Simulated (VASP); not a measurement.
All values below come from LDA (Ceperley-Alder, Perdew-Zunger), VASP's LDA PAW potentials (set 64) (plane waves; VASP).

Input for VASP

File KPOINTS:
```
kpoints
0
Gamma
 4 6 6
0 0 0
```

**POSCAR**
```
ZnSe
1
    5.7287066360     0.0000000000     0.0000000000
    0.0000000000     4.0613944007     0.0000000000
    0.0000000000     0.0000000000     3.8484669273
Zn Se
2 2
Direct
  0.0000000000   0.0000000000   0.0000000000
  0.5000000000   0.5000000000   0.5000000000
  0.2500000000   0.0000000000   0.5000000000
  0.7500000000   0.5000000000   0.0000000000
```

### INCAR
```
SYSTEM=ZnSe
PREC=Accurate; ENCUT=500; LREAL=.False.
LASPH=.True.
EDIFF=1E-6; NELM=100; ALGO=Normal
LMAXMIX=4
ISMEAR=0; SIGMA=0.05
IBRION=2; NSW=30; ISIF=3
EDIFFG=-0.01
LWAVE=.False.; LCHARG=.False.
LATTICE_CONSTRAINTS=.FALSE. .FALSE. .TRUE.
```

POTCAR, in this order: Zn Se (LDA.64 set). Program: vasp_std.

Output of the run:

### OSZICAR
```
       N       E                     dE             d eps       ncg     rms          rms(c)
DAV:   1     0.226527286974E+03    0.22653E+03   -0.17195E+04  2112   0.185E+03
DAV:   2     0.584134212269E+01   -0.22069E+03   -0.21475E+03  2196   0.365E+02
DAV:   3    -0.148885053721E+02   -0.20730E+02   -0.20626E+02  2532   0.112E+02
DAV:   4    -0.152904607859E+02   -0.40196E+00   -0.40167E+00  2336   0.160E+01
DAV:   5    -0.152938376432E+02   -0.33769E-02   -0.33765E-02  2502   0.142E+00    0.734E+00
DAV:   6    -0.147000614854E+02    0.59378E+00   -0.15622E+00  2806   0.362E+01    0.548E+00
DAV:   7    -0.146783126050E+02    0.21749E-01   -0.98848E-01  2262   0.638E+00    0.201E+00
DAV:   8    -0.146693361782E+02    0.89764E-02   -0.29301E-02  2646   0.235E+00    0.634E-01
DAV:   9    -0.146679265547E+02    0.14096E-02   -0.71507E-03  2870   0.147E+00    0.108E-01
DAV:  10    -0.146679346671E+02   -0.81124E-05   -0.35814E-04  2474   0.296E-01    0.634E-02
DAV:  11    -0.146679501953E+02   -0.15528E-04   -0.79052E-05  2982   0.950E-02    0.939E-03
DAV:  12    -0.146679485493E+02    0.16459E-05   -0.19370E-05  2776   0.912E-02    0.355E-03
DAV:  13    -0.146679486868E+02   -0.13743E-06   -0.16644E-06  1446   0.169E-02
   1 F= -.14667949E+02 E0= -.14667949E+02  d E =-.146679E+02
       N       E                     dE             d eps       ncg     rms          rms(c)
DAV:   1    -0.147394643997E+02   -0.71516E-01   -0.37797E+00  2394   0.202E+01    0.192E+00
DAV:   2    -0.146950206015E+02    0.44444E-01   -0.34645E-01  2450   0.102E+01    0.827E-01
DAV:   3    -0.146840405804E+02    0.10980E-01   -0.15373E-02  2320   0.122E+00    0.414E-01
DAV:   4    -0.146806283872E+02    0.34122E-02   -0.51345E-03  2302   0.716E-01    0.806E-02
DAV:   5    -0.146806278056E+02    0.58154E-06   -0.15150E-03  2376   0.451E-01    0.342E-02
DAV:   6    -0.146806360495E+02   -0.82438E-05   -0.15327E-04  2316   0.149E-01    0.187E-02
DAV:   7    -0.146806342681E+02    0.17814E-05   -0.13921E-05  2424   0.899E-02    0.476E-03
DAV:   8    -0.146806342921E+02   -0.23936E-07   -0.43481E-06  1884   0.322E-02
   2 F= -.14680634E+02 E0= -.14680634E+02  d E =-.126856E-01
       N       E                     dE             d eps       ncg     rms          rms(c)
DAV:   1    -0.146806515396E+02   -0.17271E-04   -0.92443E-04  2388   0.304E-01    0.299E-02
DAV:   2    -0.146806409384E+02    0.10601E-04   -0.84649E-05  2468   0.166E-01    0.128E-02
DAV:   3    -0.146806383076E+02    0.26308E-05   -0.37401E-06  1936   0.209E-02    0.631E-03
DAV:   4    -0.146806374997E+02    0.80790E-06   -0.13462E-06  1092   0.111E-02
   3 F= -.14680637E+02 E0= -.14680637E+02  d E =-.126888E-01
       N       E                     dE             d eps       ncg     rms          rms(c)
DAV:   1    -0.146855917763E+02   -0.49535E-02   -0.22964E-01  2424   0.467E+00    0.445E-01
DAV:   2    -0.146827352774E+02    0.28565E-02   -0.17682E-02  2462   0.248E+00    0.190E-01
DAV:   3    -0.146821509425E+02    0.58433E-03   -0.96344E-04  2300   0.302E-01    0.920E-02
DAV:   4    -0.146819810785E+02    0.16986E-03   -0.22245E-04  2324   0.147E-01    0.227E-02
DAV:   5    -0.146819781823E+02    0.28962E-05   -0.63530E-05  2500   0.122E-01    0.757E-03
DAV:   6    -0.146819789428E+02   -0.76047E-06   -0.16284E-05  2180   0.563E-02    0.421E-03
DAV:   7    -0.146819789229E+02    0.19837E-07   -0.14003E-06  1068   0.177E-02
   4 F= -.14681979E+02 E0= -.14681979E+02  d E =-.134142E-02
       N       E                     dE             d eps       ncg     rms          rms(c)
DAV:   1    -0.146844513837E+02   -0.24724E-02   -0.12349E-01  2436   0.345E+00    0.326E-01
DAV:   2    -0.146829143637E+02    0.15370E-02   -0.95807E-03  2454   0.182E+00    0.139E-01
DAV:   3    -0.146826003186E+02    0.31405E-03   -0.51645E-04  2292   0.221E-01    0.676E-02
DAV:   4    -0.146825084692E+02    0.91849E-04   -0.12004E-04  2324   0.108E-01    0.165E-02
DAV:   5    -0.146825069350E+02    0.15342E-05   -0.34074E-05  2510   0.894E-02    0.558E-03
DAV:   6    -0.146825073395E+02   -0.40444E-06   -0.87483E-06  1962   0.414E-02
   5 F= -.14682507E+02 E0= -.14682507E+02  d E =-.186984E-02
       N       E                     dE             d eps       ncg     rms          rms(c)
DAV:   1    -0.146902090047E+02   -0.77021E-02   -0.49259E-01  2430   0.683E+00    0.654E-01
DAV:   2    -0.146840338710E+02    0.61751E-02   -0.38405E-02  2454   0.368E+00    0.279E-01
DAV:   3    -0.146827766345E+02    0.12572E-02   -0.21043E-03  2286   0.452E-01    0.135E-01
DAV:   4    -0.146824084896E+02    0.36814E-03   -0.48651E-04  2336   0.218E-01    0.336E-02
DAV:   5    -0.146824020085E+02    0.64810E-05   -0.13753E-04  2486   0.183E-01    0.114E-02
DAV:   6    -0.146824036903E+02   -0.16818E-05   -0.36459E-05  2318   0.845E-02    0.616E-03
DAV:   7    -0.146824036633E+02    0.27058E-07   -0.32077E-06  1452   0.263E-02
   6 F= -.14682404E+02 E0= -.14682404E+02  d E =-.176616E-02
       N       E                     dE             d eps       ncg     rms          rms(c)
DAV:   1    -0.146854945460E+02   -0.30909E-02   -0.17989E-01  2430   0.419E+00    0.394E-01
DAV:   2    -0.146832505234E+02    0.22440E-02   -0.13784E-02  2454   0.217E+00    0.169E-01
DAV:   3    -0.146827882263E+02    0.46230E-03   -0.74057E-04  2280   0.257E-01    0.818E-02
DAV:   4    -0.146826538798E+02    0.13435E-03   -0.17046E-04  2324   0.129E-01    0.198E-02
DAV:   5    -0.146826516394E+02    0.22404E-05   -0.48233E-05  2484   0.102E-01    0.633E-03
DAV:   6    -0.146826522670E+02   -0.62759E-06   -0.12047E-05  2094   0.475E-02    0.380E-03
DAV:   7    -0.146826522549E+02    0.12077E-07   -0.11222E-06  1080   0.169E-02
   7 F= -.14682652E+02 E0= -.14682652E+02  d E =-.201476E-02
       N       E                     dE             d eps       ncg     rms          rms(c)
DAV:   1    -0.146827584873E+02   -0.10622E-03   -0.69636E-03  2430   0.811E-01    0.777E-02
DAV:   2    -0.146826709592E+02    0.87528E-04   -0.53207E-04  2460   0.429E-01    0.333E-02
DAV:   3    -0.146826529850E+02    0.17974E-04   -0.29285E-05  2274   0.522E-02    0.161E-02
DAV:   4    -0.146826478245E+02    0.51605E-05   -0.67071E-06  2328   0.255E-02    0.400E-03
DAV:   5    -0.146826476980E+02    0.12658E-06   -0.15972E-06  1170   0.206E-02
   8 F= -.14682648E+02 E0= -.14682648E+02  d E =-.201020E-02
```

**OUTCAR**
```
------------------------ aborting loop because EDIFF is reached ----------------------------------------
  FORCE on cell =-STRESS in cart. coord.  units (eV):
  Direction    XX          YY          ZZ          XY          YZ          ZX
  --------------------------------------------------------------------------------------
  Total       -1.7065602     -2.3071590      0.0233197      0.0000000      0.0000000      0.0000000
  in kB      -30.3999246    -41.0987322      0.4154066      0.0000000      0.0000000      0.0000000
  external PRESSURE =     -23.6944167 kB  Pullay stress =       0.0000000 kB
  volume of cell :       89.94
      direct lattice vectors                 reciprocal lattice vectors
     5.728706636  0.000000000  0.000000000     0.174559471  0.000000000  0.000000000
     0.000000000  4.061394401  0.000000000     0.000000000  0.246220855  0.000000000
     0.000000000  0.000000000  3.865698058     0.000000000  0.000000000  0.258685491
  FREE ENERGIE OF THE ION-ELECTRON SYSTEM (eV)
  ---------------------------------------------------
  free  energy   TOTEN  =       -14.6826476980 eV

  energy  without entropy=      -14.6826476980  energy(sigma->0) =      -14.68264770

 reached required accuracy - stopping structural energy minimisation
```
(Selected blocks of OUTCAR.)

CONTCAR:
```
ZnSe
   1.00000000000000
     5.7287066360000001    0.0000000000000000    0.0000000000000000
     0.0000000000000000    4.0613944007000002    0.0000000000000000
     0.0000000000000000    0.0000000000000000    3.8656980580630478
  Zn              Se
     2     2
Direct
     0.9959973059796485    0.0000000000000000    0.0000000000000000
     0.4959973059796485    0.5000000000000000    0.5000000000000000
     0.2540026940203515    0.0000000000000000    0.5000000000000000
     0.7540026940203515    0.5000000000000000    1.0000000000000000
```

OUTCAR:
```
 val. band max:        1.8007252687   @ k =   0.0000   0.0000   0.0000

 cond. band min:       2.7028068821   @ k =   0.0000   0.0000   0.0000


 Fermi energy:         2.0588781366

 k-point     1 :       0.0000    0.0000    0.0000
  band No.  band energies     occupation
      1     -11.7480      2.00000
      2     -10.6820      2.00000
      3      -5.1134      2.00000
      4      -5.1128      2.00000
      5      -5.0892      2.00000
      6      -5.0741      2.00000
      7      -4.8589      2.00000
      8      -4.8397      2.00000
      9      -4.7417      2.00000
     10      -4.7347      2.00000
     11      -4.6900      2.00000
     12      -4.5712      2.00000
     13      -3.3533      2.00000
     14      -0.8015      2.00000
     15      -0.2750      2.00000
     16       1.4991      2.00000
     17       1.5359      2.00000
     18       1.8007      2.00000
     19       2.7028      0.00000
     20       4.2715      0.00000
     21       5.2824      0.00000
     22       7.0195      0.00000

 k-point     2 :       0.2500    0.0000    0.0000
  band No.  band energies     occupation
      1     -11.6135      2.00000
      2     -10.8645      2.00000
      3      -5.1206      2.00000
      4      -5.0906      2.00000
      5      -5.0810      2.00000
      6      -5.0611      2.00000
      7      -4.8993      2.00000
      8      -4.8892      2.00000
      9      -4.7539      2.00000
     10      -4.7281      2.00000
     11      -4.7087      2.00000
     12      -4.6965      2.00000
     13      -2.7327      2.00000
     14      -0.5363      2.00000
     15      -0.0303      2.00000
     16       0.1626      2.00000
     17       1.0385      2.00000
     18       1.4015      2.00000
     19       4.1712      0.00000
     20       4.5498      0.00000
     21       5.5170      0.00000
     22       6.6185      0.00000

 k-point     3 :       0.5000    0.0000    0.0000
  band No.  band energies     occupation
      1     -11.2623      2.00000
...
```

The compound is ZnSe in the zinc blende structure. This cell is a film held at an in-plane strain of +3 % and +3 %. Symmetry was kept, so distortions that lower it aren't found.
